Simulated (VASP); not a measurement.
Output of a VASP run:

OSZICAR:
```
       N       E                     dE             d eps       ncg     rms          rms(c)
DAV:   1     0.206549285996E+03    0.20655E+03   -0.13169E+04 11856   0.140E+03
DAV:   2    -0.382958730578E+01   -0.21038E+03   -0.20858E+03 14944   0.401E+02
DAV:   3    -0.175036283557E+02   -0.13674E+02   -0.13560E+02 22600   0.756E+01
DAV:   4    -0.177411164167E+02   -0.23749E+00   -0.23740E+00 13008   0.112E+01
DAV:   5    -0.177474216673E+02   -0.63053E-02   -0.63051E-02 18832   0.124E+00    0.142E+01
DAV:   6    -0.171444013054E+02    0.60302E+00   -0.96728E-01 12352   0.869E+00    0.559E+00
DAV:   7    -0.170265628507E+02    0.11784E+00   -0.63271E-01 17216   0.611E+00    0.113E+00
DAV:   8    -0.170322751309E+02   -0.57123E-02   -0.39074E-02 15496   0.168E+00    0.291E-01
DAV:   9    -0.170325083082E+02   -0.23318E-03   -0.19510E-03 14352   0.471E-01    0.366E-02
DAV:  10    -0.170324629891E+02    0.45319E-04   -0.53159E-05 17584   0.495E-02    0.234E-02
DAV:  11    -0.170324626361E+02    0.35294E-06   -0.10801E-05 12904   0.423E-02    0.341E-03
DAV:  12    -0.170324626406E+02   -0.44793E-08   -0.43773E-07 14432   0.475E-03
   1 F= -.17032463E+02 E0= -.17032541E+02  d E =-.170325E+02
       N       E                     dE             d eps       ncg     rms          rms(c)
DAV:   1    -0.170326083324E+02   -0.14570E-03   -0.59355E-02 11880   0.261E+00    0.261E-02
DAV:   2    -0.170327191656E+02   -0.11083E-03   -0.11957E-03 15936   0.365E-01    0.151E-02
DAV:   3    -0.170327182135E+02    0.95219E-06   -0.70193E-06 15376   0.244E-02    0.898E-03
DAV:   4    -0.170327176017E+02    0.61172E-06   -0.20676E-06 18720   0.148E-02    0.155E-03
DAV:   5    -0.170327176203E+02   -0.18541E-07   -0.28626E-07 11496   0.477E-03
   2 F= -.17032718E+02 E0= -.17032787E+02  d E =-.254980E-03
       N       E                     dE             d eps       ncg     rms          rms(c)
DAV:   1    -0.170323030386E+02    0.41456E-03   -0.53410E-01 11840   0.784E+00    0.781E-02
DAV:   2    -0.170333059410E+02   -0.10029E-02   -0.10808E-02 15848   0.110E+00    0.453E-02
DAV:   3    -0.170332981463E+02    0.77947E-05   -0.66740E-05 15568   0.743E-02    0.270E-02
DAV:   4    -0.170332928658E+02    0.52806E-05   -0.18280E-05 18352   0.447E-02    0.461E-03
DAV:   5    -0.170332929990E+02   -0.13317E-06   -0.27013E-06 14624   0.135E-02    0.184E-03
DAV:   6    -0.170332930481E+02   -0.49127E-07   -0.64147E-08 10064   0.279E-03
   3 F= -.17033293E+02 E0= -.17033321E+02  d E =-.830407E-03
       N       E                     dE             d eps       ncg     rms          rms(c)
DAV:   1    -0.170296028913E+02    0.36901E-02   -0.21357E+00 11840   0.157E+01    0.157E-01
DAV:   2    -0.170336537267E+02   -0.40508E-02   -0.43628E-02 15808   0.220E+00    0.908E-02
DAV:   3    -0.170336243626E+02    0.29364E-04   -0.28294E-04 16608   0.151E-01    0.542E-02
DAV:   4    -0.170336024649E+02    0.21898E-04   -0.66824E-05 17080   0.891E-02    0.923E-03
DAV:   5    -0.170336033148E+02   -0.84992E-06   -0.13147E-05 14336   0.248E-02    0.465E-03
DAV:   6    -0.170336033920E+02   -0.77248E-07   -0.46145E-07 15128   0.740E-03
   4 F= -.17033603E+02 E0= -.17033496E+02  d E =-.114075E-02
```

OUTCAR:
```
------------------------ aborting loop because EDIFF is reached ----------------------------------------
  FORCE on cell =-STRESS in cart. coord.  units (eV):
  Direction    XX          YY          ZZ          XY          YZ          ZX
  --------------------------------------------------------------------------------------
  Total        0.0735018      0.1717837     -0.0124450      0.3163412      0.0000000      0.0000000
  in kB        2.5217348      5.8936407     -0.4269707     10.8531915      0.0000000      0.0000000
  external PRESSURE =       2.6628016 kB  Pullay stress =       0.0000000 kB
  volume of cell :       46.70
      direct lattice vectors                 reciprocal lattice vectors
     1.656390889 -2.820519734  0.000000000     0.307090679 -0.174201156  0.000000000
     1.572501798  2.772086344  0.000000000     0.312456112  0.183494358  0.000000000
     0.000000000  0.000000000  5.173313398     0.000000000  0.000000000  0.193299714
 POSITION                                       TOTAL-FORCE (eV/Angst)
 -----------------------------------------------------------------------------------
      1.57507      0.90476      1.29333         0.006406      0.006841     -0.000000
      1.65382     -0.95320      3.87999        -0.006406     -0.006841      0.000000
 -----------------------------------------------------------------------------------
    total drift:                               -0.000000      0.000000      0.000000
  FREE ENERGIE OF THE ION-ELECTRON SYSTEM (eV)
  ---------------------------------------------------
  free  energy   TOTEN  =       -17.0336033920 eV

  energy  without entropy=      -17.0332817428  energy(sigma->0) =      -17.03349618

 reached required accuracy - stopping structural energy minimisation
```
(Selected blocks of OUTCAR.)

**POSCAR**
```
Zr
1
    1.6563908890    -2.8205197339     0.0000000000
    1.5725017978     2.7720863436     0.0000000000
    0.0000000000     0.0000000000     5.1733133976
Zr
2
Direct
  0.3333330000   0.6666670000   0.2500000000
  0.6666670000   0.3333330000   0.7500000000
```

**Question.** Reconstruct the remaining input files.

**Answer.** One answer among several that fit: the input of the run itself, PBE GGA, plane waves, VASP's PBE PAW potentials (set 64).

KPOINTS:
```
Regular mesh
0
gamma
12 12 8
0 0 0
```

**INCAR**
```
SYSTEM = Zr
PREC = Accurate
ENCUT = 480
EDIFF = 1E-7
NELM = 100
ALGO = Normal
LREAL = .FALSE.
LASPH = .TRUE.
ISMEAR = 1
SIGMA = 0.1
GGA = PE
LMAXMIX = 4
LWAVE = .FALSE.
LCHARG = .FALSE.
ISIF = 2
IBRION = 2
NSW = 30
EDIFFG = -0.01
```

POTCAR, in this order: Zr_sv (PBE.64 set). Program: vasp_std.

The compound is Zr in the hcp structure. This cell was strained or had an atom moved on purpose. Symmetry was kept, so distortions that lower it aren't found.
